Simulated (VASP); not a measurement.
All values below come from PBE GGA, VASP's PBE PAW potentials (set 64) (plane waves; VASP).

Input for VASP

**KPOINTS**
```
Automatic mesh
0
Gamma
1 1 1
0 0 0
```

**POSCAR**
```
F2
1
   12.0000000000     0.0000000000     0.0000000000
    0.0000000000    12.5000000000     0.0000000000
    0.0000000000     0.0000000000    13.0000000000
F
2
Direct
  0.5000000000   0.5000000000   0.5547734123
  0.5000000000   0.5000000000   0.4452265877
```

### INCAR
```
ALGO=Normal
EDIFF=1E-6
ENCUT=450
GGA=PE
ISMEAR=0
LASPH=.TRUE.
LCHARG=.FALSE.
LORBIT=11
LREAL=Auto
LVHAR=.TRUE.
LWAVE=.TRUE.
NELM=100
NELMIN=4
PREC=Normal
SIGMA=0.05
SYMPREC=1E-4
SYSTEM=F2
```

POTCAR, in this order: F (PBE.64 set). Program: vasp_gam. Read from the step before: WAVECAR.

The run wrote:

### OUTCAR
```
 ion  position               nearest neighbor table
   1  0.500  0.500  0.555-   2 1.42
   2  0.500  0.500  0.445-   1 1.42
  LATTYP: Found a simple orthorhombic cell.
 ALAT       =    12.0000000000
 B/A-ratio  =     1.0416666667
 C/A-ratio  =     1.0833333333
 Subroutine PRICEL returns:
 Original cell was already a primitive cell.
 Subroutine GETGRP returns: Found  8 space group operations
The static configuration has the point symmetry D_2h.
The dynamic configuration has the point symmetry D_2h.
 Subroutine INISYM returns: Found  8 space group operations
 Subroutine IBZKPT returns following result:
 Found      1 irreducible k-points:

 Following reciprocal coordinates:
            Coordinates               Weight
  0.000000  0.000000  0.000000      1.000000
   k-points           NKPTS =      1   k-points in BZ     NKDIM =      1   number of bands    NBANDS=     11
   number of dos      NEDOS =    301   number of ions     NIONS =      2
   total plane-waves  NPLWV = 313600
   dimension x,y,z NGX =    64 NGY =   70 NGZ =   70
   dimension x,y,z NGXF=   128 NGYF=  140 NGZF=  140
   ions per type =               2
...
```

File OSZICAR:
```
       N       E                     dE             d eps       ncg     rms          rms(c)
DAV:   1    -0.361092736516E+01   -0.36109E+01   -0.25394E-07    33   0.309E-03    0.818E-05
DAV:   2    -0.361092736430E+01    0.85652E-09    0.60563E-10    14   0.194E-04    0.387E-05
DAV:   3    -0.361092736269E+01    0.16141E-08    0.87123E-10    17   0.119E-04    0.925E-06
DAV:   4    -0.361092736264E+01    0.43883E-10    0.10317E-09    11   0.457E-05
   1 F= -.36109274E+01 E0= -.36109274E+01  d E =-.368958E-12
```

### OUTCAR
```
------------------------ aborting loop because EDIFF is reached ----------------------------------------
  FORCE on cell =-STRESS in cart. coord.  units (eV):
  Direction    XX          YY          ZZ          XY          YZ          ZX
  --------------------------------------------------------------------------------------
  Total       -0.8676351     -0.9123561     -0.5342287     -0.0000000      0.0000000      0.0000000
  in kB       -0.7128745     -0.7496186     -0.4389380     -0.0000000      0.0000000      0.0000000
  external PRESSURE =      -0.6338104 kB  Pullay stress =       0.0000000 kB
  volume of cell :     1950.00
      direct lattice vectors                 reciprocal lattice vectors
    12.000000000  0.000000000  0.000000000     0.083333333  0.000000000  0.000000000
     0.000000000 12.500000000  0.000000000     0.000000000  0.080000000  0.000000000
     0.000000000  0.000000000 13.000000000     0.000000000  0.000000000  0.076923077
 POSITION                                       TOTAL-FORCE (eV/Angst)
 -----------------------------------------------------------------------------------
      6.00000      6.25000      7.21205         0.000000      0.000000      0.002134
      6.00000      6.25000      5.78795         0.000000     -0.000000     -0.002134
 -----------------------------------------------------------------------------------
    total drift:                                0.000000      0.000000      0.000000
  FREE ENERGIE OF THE ION-ELECTRON SYSTEM (eV)
  ---------------------------------------------------
  free  energy   TOTEN  =        -3.6109273626 eV

  energy  without entropy=       -3.6109273626  energy(sigma->0) =       -3.61092736

 total charge

# of ion       s       p       d       tot
------------------------------------------
    1        1.778   4.115   0.000   5.893
    2        1.778   4.115   0.000   5.893
--------------------------------------------------
tot          3.556   8.231   0.000  11.786
```
(Selected blocks of OUTCAR.)

At this cut-off the stress carries a Pulay error, which pulls relaxed volumes low.

The cell is a molecule in a box.
